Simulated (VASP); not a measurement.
Data:

```
Mg2Sn
1.0
    0.00000     3.33822     3.33822
    3.33822     0.00000     3.33822
    3.33822     3.33822     0.00000
Mg Sn
2 1
Direct
  0.25000   0.25000   0.25000
  0.75000   0.75000   0.75000
  0.00000   0.00000   0.00000
```

All values below come from MS2 meta-GGA, VASP's PBE PAW potentials (set 64) (plane waves; VASP). Settings: 520 eV cut-off, 8×8×8 Γ-centred mesh, first-order Methfessel-Paxton smearing of 0.10 eV, potentials Mg Sn_d.

Unless said otherwise, spin-orbit coupling is left out, though it shifts the bands of the heavy elements here.

Task: Estimate the energy per atom (σ→0), pressure, band gap (on the k-mesh) with the smallest direct gap where there is one.

Result: 
```
Property                                                    Result
------------------------  ----------------------------------------
band gap (on the k-mesh)  none (metal, semimetal or under 0.01 eV)
energy per atom (σ→0)                               -3.678 eV/atom
pressure                                                  1.50 GPa
```

Total energies compare only between runs with the same potentials, cut-off and functional.

The compound is Mg2Sn in the antifluorite structure. This cell is one point of a volume scan, at 0.97 of the reference volume.
